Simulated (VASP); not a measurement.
OSZICAR of a VASP run on Li2O (antifluorite):

File OSZICAR:
```
       N       E                     dE             d eps       ncg     rms          rms(c)
DAV:   1     0.420570659686E+02    0.42057E+02   -0.61565E+03   580   0.129E+03
DAV:   2    -0.104875122153E+02   -0.52545E+02   -0.49252E+02   668   0.235E+02
DAV:   3    -0.159723206562E+02   -0.54848E+01   -0.54592E+01  1036   0.637E+01
DAV:   4    -0.160883603795E+02   -0.11604E+00   -0.11597E+00   796   0.810E+00
DAV:   5    -0.160891733836E+02   -0.81300E-03   -0.81296E-03   866   0.599E-01    0.757E+00
DAV:   6    -0.143024803206E+02    0.17867E+01   -0.93078E+00   580   0.200E+01    0.273E+00
DAV:   7    -0.142853776366E+02    0.17103E-01   -0.18627E-01   680   0.390E+00    0.149E+00
DAV:   8    -0.142875249616E+02   -0.21473E-02   -0.55999E-02   688   0.294E+00    0.344E-01
DAV:   9    -0.142864955981E+02    0.10294E-02   -0.71532E-03   730   0.780E-01    0.104E-01
DAV:  10    -0.142869104383E+02   -0.41484E-03   -0.88773E-04   626   0.258E-01    0.412E-02
DAV:  11    -0.142868996248E+02    0.10813E-04   -0.33841E-05   764   0.760E-02    0.100E-02
DAV:  12    -0.142869002064E+02   -0.58160E-06   -0.39179E-06   718   0.207E-02    0.224E-03
DAV:  13    -0.142869002557E+02   -0.49235E-07   -0.47715E-07   750   0.810E-03
   1 F= -.15153630E+02 E0= -.15153630E+02  d E =-.292894E-24
```

Which electronic solver shows in the log?

It is blocked Davidson (ALGO = Normal, or the opening steps of other solvers). The INCAR had ALGO = Normal.

Can the final energy be trusted as converged?

Self-consistency was reached. It stopped with EDIFF = 1E-7, NELM = 100 (PBE GGA with D3 dispersion (Becke-Johnson damping), plane waves, VASP's PBE PAW potentials (set 64)).

The compound is Li2O in the antifluorite structure. This cell is one point of a volume scan, at 0.97 of the reference volume.
